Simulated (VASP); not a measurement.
These are PBE GGA, VASP's PBE PAW potentials (set 64) (plane waves; VASP 6.6.1) values and carry that method's errors.

The input files of a VASP run:

### POSCAR
```
Ga35CN35
10.5562840
  0.4611772374  -0.7987823951   0.0000000000
  0.4611772374   0.7987823951   0.0000000000
  0.0000000000   0.0000000000   0.9999999982
Ga N C
35 35 1
direct
  0.2195855937   0.1143813265   0.2502750740
  0.1117056133   0.2239521298   0.9966895682
  0.2242471082   0.1124830849   0.7507785005
  0.1055268892   0.2404801567   0.4979387430
  0.2164924338   0.4424053136   0.2569917522
  0.1117021955   0.5547792636   0.9965721749
  0.2257900526   0.4462563131   0.7377298390
  0.1059321355   0.5317948806   0.4971463448
  0.2199768741   0.7731988538   0.2502541250
  0.1131311381   0.8899985429   0.0023069645
  0.2242864670   0.7783981775   0.7506429657
  0.1169190322   0.8919257428   0.5002648860
  0.5523335942   0.1099490306   0.2517073193
  0.4452346752   0.2247994570   0.0017731743
  0.5556237361   0.1113451969   0.7505517727
  0.4392321757   0.2303058725   0.5019138028
  0.5503046201   0.4505518024   0.2561335831
  0.4437028330   0.5553078545   0.9974775233
  0.5605365788   0.4485028491   0.7441251168
  0.5500687896   0.7670410971   0.2561553186
  0.4452790947   0.8874888330   0.0017379207
  0.5606903698   0.7790674695   0.7443613140
  0.4392432682   0.8759734141   0.5019578872
  0.8843482921   0.1090543732   0.2474513696
  0.7766560544   0.2218289659   0.9996007602
  0.8907944858   0.1131695409   0.7501299143
  0.7690813461   0.2180472548   0.4995876172
  0.8845486172   0.4430933410   0.2473588723
  0.7760852258   0.5555046726   0.0002759518
  0.8908589482   0.4444447364   0.7498404786
  0.7839224907   0.5624051959   0.5012054103
  0.8897249467   0.7786349510   0.2496495176
  0.7759870584   0.8874962134   0.0005200391
  0.8937141822   0.7802326912   0.7521172978
  0.7838006558   0.8885189946   0.5015483776
  0.2183588420   0.1209844853   0.4392036849
  0.1055081371   0.2194347706   0.1839810432
  0.2235215697   0.1116447395   0.9392619419
  0.1127486346   0.2215048561   0.6879648122
  0.1054411523   0.5540610019   0.1836947824
  0.2252537742   0.4461097099   0.9285959103
  0.1129572568   0.5579101440   0.6873493312
  0.2184631793   0.7645349327   0.4391394654
  0.1130325985   0.8903632295   0.1907604348
  0.2236436581   0.7789178331   0.9390414521
  0.1154451903   0.8910177670   0.6884955289
  0.5448671459   0.1059502815   0.4403407407
  0.4448059370   0.2267509719   0.1930201174
  0.5535806356   0.1102984399   0.9395009921
  0.4464571735   0.2248760257   0.6884387860
  0.5495927542   0.4771971433   0.4551474581
  0.4390642807   0.5531857460   0.1846377272
  0.5553178493   0.4455202351   0.9331737826
  0.4622568041   0.5646968527   0.6498057794
  0.5496262336   0.7396399945   0.4552860097
  0.4449406276   0.8855687140   0.1929928711
  0.5553510529   0.7767074400   0.9333751469
  0.4465097887   0.8885667103   0.6884587701
  0.8788101744   0.1069126316   0.4356965973
  0.7731955371   0.2203774971   0.1873118429
  0.8875951049   0.1103566602   0.9381900972
  0.7772047943   0.2219923182   0.6881066533
  0.8790786042   0.4389916047   0.4355968646
  0.7720263797   0.5550743676   0.1905266580
  0.8876858442   0.4442074393   0.9378426501
  0.7839038465   0.5590881571   0.6883236730
  0.8966585174   0.7819432635   0.4378148674
  0.7719748374   0.8844545720   0.1907010027
  0.8905157413   0.7787205596   0.9405860125
  0.7839242756   0.8916533483   0.6886015350
  0.4996214947   0.5833359632   0.5146727007
```

### INCAR
```
SYSTEM  =  Ga35CN35
PREC  =  Normal; ENCUT  =  400; LREAL  =  Auto
LASPH  =  .TRUE.; ISYM  =  0; NELECT  =  285.0
EDIFF  =  1E-6; NELM  =  100; NELMIN  =  4
ALGO  =  Fast; LMAXMIX  =  4
ISMEAR  =  0; SIGMA  =  0.05
GGA  =  PE
ISPIN  =  2; MAGMOM  =  71*0.0423; NUPDOWN  =  3
LWAVE  =  .TRUE.; LCHARG  =  .FALSE.; LORBIT  =  11
LHYPERFINE  =  .TRUE.
```

**KPOINTS**
```
Automatic mesh
0
Gamma
  1 1 1
```

POTCAR, in this order: Ga N C (PBE.64 set). Program: vasp_gam. Read from the step before: WAVECAR.

The run wrote:

**OUTCAR**
```
 ion  position               nearest neighbor table
   1  0.220  0.114  0.250-  37 1.98  44 1.99  48 1.99  36 2.00   5 3.21  10 3.23  24 3.24  12 3.24
                            16 3.24  14 3.24  32 3.24   2 3.24  17 3.25  13 3.26   4 3.31   9 3.32
   2  0.112  0.224  0.997-  37 1.98  38 1.98  61 1.99  41 2.01  26 3.20   3 3.21   6 3.22  18 3.23
                            14 3.24   1 3.24  25 3.25  10 3.26  24 3.27  33 3.27   5 3.31   7 3.31
   3  0.224  0.112  0.751-  39 1.97  46 1.98  50 1.99  38 1.99  16 3.19   2 3.21  34 3.23  15 3.23
                            12 3.23  14 3.24   7 3.25  26 3.25  10 3.25  11 3.25  19 3.27
   4  0.106  0.240  0.498-  39 2.02  59 2.03  36 2.06   8 2.83   5 3.06   7 3.07  27 3.17  26 3.23
                            24 3.24  35 3.29  16 3.30   1 3.31
   5  0.216  0.442  0.257-  52 2.03  40 2.03  37 2.03   8 3.05   4 3.06   9 3.20  20 3.21   1 3.21
                            17 3.21  28 3.24  24 3.24   6 3.30   2 3.31  18 3.34
   6  0.112  0.555  0.997-  40 1.98  45 1.99  65 1.99  41 2.01  30 3.20  11 3.21   2 3.22  18 3.23
                            21 3.24   9 3.25  25 3.25  10 3.26  28 3.27  29 3.27   5 3.30   7 3.32
   7  0.226  0.446  0.738-  42 1.97  39 1.97  41 2.01  54 2.20   4 3.07   8 3.08  11 3.24   3 3.25
                            19 3.25  22 3.25  30 3.25  26 3.26  18 3.30   2 3.31   6 3.32
   8  0.106  0.532  0.497-  42 2.02  63 2.03  43 2.06   4 2.83   5 3.05   7 3.08  27 3.17  30 3.23
                            28 3.24  31 3.29  23 3.30   9 3.31
   9  0.220  0.773  0.250-  40 1.98  56 1.99  44 1.99  43 2.00   5 3.20  10 3.23  12 3.24  23 3.24
                            21 3.24  28 3.24  32 3.24  20 3.24   6 3.25  13 3.26   8 3.31   1 3.32
  10  0.113  0.890  0.002-  38 1.98  45 1.98  69 1.99  44 1.99  32 3.22  34 3.22   9 3.23   1 3.23
                            21 3.25  14 3.25   3 3.25  11 3.25   6 3.26   2 3.26  29 3.27  33 3.27
  11  0.224  0.778  0.751-  42 1.98  46 1.98  58 1.99  45 1.99  23 3.19   6 3.21  34 3.23  12 3.23
                            15 3.23  21 3.24   7 3.24  30 3.25   3 3.25  10 3.25  22 3.27
  12  0.117  0.892  0.500-  67 1.97  46 1.99  43 2.04  36 2.04  23 3.22  16 3.22  31 3.23  35 3.23
                             3 3.23  11 3.23   9 3.24   1 3.24  34 3.26  32 3.27
...
```

OSZICAR:
```
       N       E                     dE             d eps       ncg     rms          rms(c)
DAV:   1    -0.419825598678E+03   -0.41983E+03   -0.33846E-05   928   0.204E-02    0.857E-03
RMM:   2    -0.419825594963E+03    0.37156E-05   -0.12818E-05   713   0.596E-03    0.213E-03
RMM:   3    -0.419825595214E+03   -0.25179E-06   -0.80431E-06   766   0.408E-03    0.255E-03
RMM:   4    -0.419825595053E+03    0.16101E-06   -0.76524E-07   531   0.180E-03
   1 F= -.41982560E+03 E0= -.41982560E+03  d E =-.181863E-14  mag=     3.0000
```

**OUTCAR**
```
------------------------ aborting loop because EDIFF is reached ----------------------------------------
  FORCE on cell =-STRESS in cart. coord.  units (eV):
  Direction    XX          YY          ZZ          XY          YZ          ZX
  --------------------------------------------------------------------------------------
  Total       -3.7167074    -12.3809685    -14.2220466     -7.6221616     -2.6809285      4.4017266
  in kB       -6.8708333    -22.8878849    -26.2913654    -14.0905905     -4.9560569      8.1371834
  external PRESSURE =     -18.6833612 kB  Pullay stress =       0.0000000 kB
  volume of cell :      866.68
      direct lattice vectors                 reciprocal lattice vectors
     4.868317892 -8.432173817  0.000000000     0.102704879 -0.059296690  0.000000000
     4.868317892  8.432173817  0.000000000     0.102704879  0.059296690  0.000000000
     0.000000000  0.000000000 10.556283981     0.000000000  0.000000000  0.094730305
 POSITION                                       TOTAL-FORCE (eV/Angst)
 -----------------------------------------------------------------------------------
      1.62586     -0.88710      2.64197         0.012219     -0.002730     -0.000641
      1.63409      0.94648     10.52134         0.000788     -0.002573     -0.004205
      1.63931     -0.94241      7.92543        -0.005172     -0.006257     -0.001687
      1.68447      1.13795      5.25638         0.004875      0.006786     -0.002438
      3.20772      1.90494      2.71288         0.002321     -0.007963      0.007475
      3.24464      3.73610     10.52010        -0.002909      0.000516      0.010567
      3.27174      1.85901      7.78769         0.009779      0.000115      0.017033
      3.10466      3.59095      5.24802         0.003189     -0.009414      0.008435
      4.83510      4.66486      2.64175        -0.006043     -0.003475      0.014003
      4.88355      6.55068      0.02435         0.017852     -0.003932     -0.004834
      4.88139      4.67237      7.92400         0.001075      0.004319     -0.015080
      4.91138      6.53499      5.28094         0.000828      0.000533     -0.000233
      3.22420     -3.73026      2.65709        -0.015091      0.013366     -0.001320
      3.26194     -1.85875      0.01872         0.006110      0.008224     -0.009598
      3.24702     -3.74623      7.92304         0.001497     -0.013783      0.002399
      3.25952     -1.76170      5.29834        -0.000522      0.003594      0.006071
      4.87249     -0.84113      2.70382        -0.004276      0.016728     -0.000989
      4.86350      0.94107     10.52966         0.000287     -0.014863      0.000421
      4.91232     -0.94469      7.85520         0.012968     -0.007044      0.002876
      6.41211      1.82955      2.70405         0.012276      0.002377      0.016826
      6.48834      3.72879      0.01835        -0.001812     -0.005212     -0.001082
      6.52237      1.84139      7.85769        -0.002224      0.006877     -0.014445
      6.40289      3.68258      5.29881         0.001297     -0.008952      0.009610
      4.83620     -6.53741      2.61217        -0.007732      0.001917      0.003367
      4.86094     -4.67840     10.55207        -0.010037      0.004976     -0.018196
      4.88762     -6.55707      7.91858         0.004339      0.017778     -0.008680
      4.80566     -4.64642      5.27379         0.006975     -0.006076     -0.000224
      6.46338     -3.72243      2.61119        -0.015825      0.001634      0.007871
      6.48260     -1.85997      0.00291        -0.008033      0.001920     -0.009751
      6.50068     -3.76424      7.91553         0.004349     -0.021058     -0.010486
      6.55435     -1.86787      5.29087        -0.013255      0.002712      0.008289
      8.12211     -0.93673      2.63537         0.001025     -0.001813     -0.009538
      8.09837      0.94026      0.00549         0.005002     -0.001114     -0.005521
      8.14931     -0.95690      7.93956         0.010266     -0.010258     -0.002335
      8.14138      0.88300      5.29449        -0.014181      0.012484     -0.011560
      1.65203     -0.82108      4.63636        -0.002547      0.007851     -0.003313
      1.58193      0.96065      1.94216        -0.007881      0.009562      0.009040
      1.63170     -0.94336      9.91512         0.005906      0.001803     -0.003155
      1.62725      0.91705      7.26235         0.012274      0.001128     -0.008437
      3.21067      3.78284      1.93913        -0.006543     -0.000961      0.002222
      3.26841      1.86230      9.80252         0.002418      0.001439      0.009785
      3.26600      3.75192      7.25585        -0.000116     -0.006304     -0.000478
      4.78555      4.60457      4.63568        -0.005220      0.001751     -0.006869
      4.88485      6.55459      2.01372        -0.000386     -0.006007     -0.001867
      4.88079      4.68217      9.91279        -0.004422     -0.007682      0.009906
      4.89978      6.53976      7.26795         0.017782      0.000979     -0.001933
      3.16839     -3.70102      4.64836         0.007082      0.004721     -0.006185
      3.26935     -1.83868      2.03758        -0.005482      0.008147      0.008280
      3.23197     -3.73783      9.91764        -0.006862      0.003634      0.007095
      3.26826     -1.86841      7.26736        -0.008218      0.004748     -0.010070
      4.99874     -0.61045      4.80467        -0.004311     -0.009608     -0.001600
      4.83059      0.96229      1.94909        -0.008509      0.005595      0.001826
      4.87240     -0.92583      9.85085         0.009923      0.008301      0.010309
      4.99954      0.86379      6.85953        -0.015622     -0.005657      0.002875
      6.27656      1.60223      4.80613        -0.009832     -0.005511     -0.009351
      6.47734      3.71545      2.03729        -0.003785      0.007236     -0.001427
      6.48488      1.86652      9.85297        -0.003269     -0.003090      0.001223
      6.49958      3.72750      7.26757         0.003038     -0.006775     -0.001386
      4.79881     -6.50877      4.59934         0.002201     -0.003520     -0.003573
      4.83703     -4.66146      1.97732         0.002872      0.006320      0.001401
      4.85835     -6.55381      9.90380         0.004161     -0.000690     -0.000463
      4.86441     -4.68165      7.26385         0.002843     -0.004254     -0.002696
      6.41678     -3.71089      4.59828        -0.004679      0.004389     -0.007841
      6.46075     -1.82938      2.01125        -0.006646     -0.009320      0.000393
      6.48408     -3.73949      9.90013        -0.002964     -0.004306      0.014630
      6.53811     -1.89568      7.26614         0.005166      0.002610      0.003562
      8.17197     -0.96730      4.62170        -0.007173     -0.000992     -0.007690
      8.06402      0.94845      2.01309         0.002834     -0.000765     -0.005091
      8.12637     -0.94268      9.92909         0.012633     -0.000273      0.009674
      8.15724      0.90839      7.26907         0.003169     -0.004434     -0.001904
      5.27218      0.70589      5.43303         0.007960      0.019597      0.010704
 -----------------------------------------------------------------------------------
    total drift:                                0.171899     -0.032105     -0.031038
  FREE ENERGIE OF THE ION-ELECTRON SYSTEM (eV)
  ---------------------------------------------------
  free  energy   TOTEN  =      -419.8255950535 eV

  energy  without entropy=     -419.8255950535  energy(sigma->0) =     -419.82559505

 total charge

# of ion       s       p       d       tot
------------------------------------------
    1        0.994   1.336   0.354   2.684
    2        0.995   1.334   0.354   2.682
    3        0.998   1.352   0.360   2.709
    4        1.032   1.131   0.241   2.405
    5        1.078   1.137   0.229   2.445
    6        0.995   1.335   0.354   2.684
    7        1.002   1.239   0.316   2.556
    8        1.029   1.130   0.242   2.402
    9        0.994   1.337   0.354   2.685
   10        0.996   1.344   0.356   2.696
   11        0.998   1.352   0.360   2.710
   12        0.998   1.279   0.325   2.601
   13        0.994   1.335   0.353   2.683
...
```
(Selected blocks of OUTCAR.)

OUTCAR:
```
 val. band max:        4.9444466069   @ k =   0.0000   0.0000   0.0000

 cond. band min:       4.3225742924   @ k =   0.0000   0.0000   0.0000


 Fermi energy:         5.2168509030

 spin component 1

 k-point     1 :       0.0000    0.0000    0.0000
  band No.  band energies     occupation
      1     -14.7720      1.00000
      2     -12.8072      1.00000
      3     -12.1873      1.00000
      4     -12.0213      1.00000
      5     -11.9912      1.00000
      6     -11.7199      1.00000
      7     -11.6866      1.00000
      8     -11.6677      1.00000
      9     -11.6286      1.00000
     10     -11.5042      1.00000
     11     -11.3983      1.00000
     12     -11.3634      1.00000
     13     -11.0683      1.00000
     14     -11.0637      1.00000
     15     -11.0481      1.00000
     16     -11.0293      1.00000
     17     -11.0126      1.00000
     18     -11.0101      1.00000
     19     -10.9960      1.00000
     20     -10.9785      1.00000
     21     -10.8618      1.00000
     22     -10.6835      1.00000
     23     -10.6605      1.00000
     24     -10.5875      1.00000
     25     -10.3693      1.00000
     26     -10.3525      1.00000
     27     -10.2873      1.00000
     28     -10.2847      1.00000
     29     -10.2536      1.00000
     30     -10.2391      1.00000
     31     -10.2189      1.00000
     32     -10.2048      1.00000
     33     -10.1623      1.00000
     34     -10.1457      1.00000
     35     -10.1333      1.00000
     36      -5.9191      1.00000
     37      -4.2656      1.00000
     38      -4.0769      1.00000
     39      -3.8251      1.00000
     40      -3.7678      1.00000
     41      -3.4327      1.00000
     42      -3.3536      1.00000
     43      -3.3312      1.00000
     44      -3.3195      1.00000
     45      -3.1961      1.00000
     46      -3.1461      1.00000
     47      -3.1344      1.00000
     48      -3.1116      1.00000
     49      -3.0902      1.00000
...
```

At this cut-off the stress carries a Pulay error, which pulls relaxed volumes low. The cell is charged, with a uniform compensating background.  The supercell is sampled at Γ alone, which is coarse: total energies, pressure and levels can be off, energies of defects by several tenths of an eV.

The cell is a supercell with a defect, built from GaN (wurtzite): C_Ga-vac_N, charge -1. NUPDOWN holds the moment at 3 μB, a high-spin state that need not be the ground state: the highest filled spin-up level (4.94 eV) lies above the lowest empty spin-down level (4.32 eV), so the printed band edges don't give a gap.
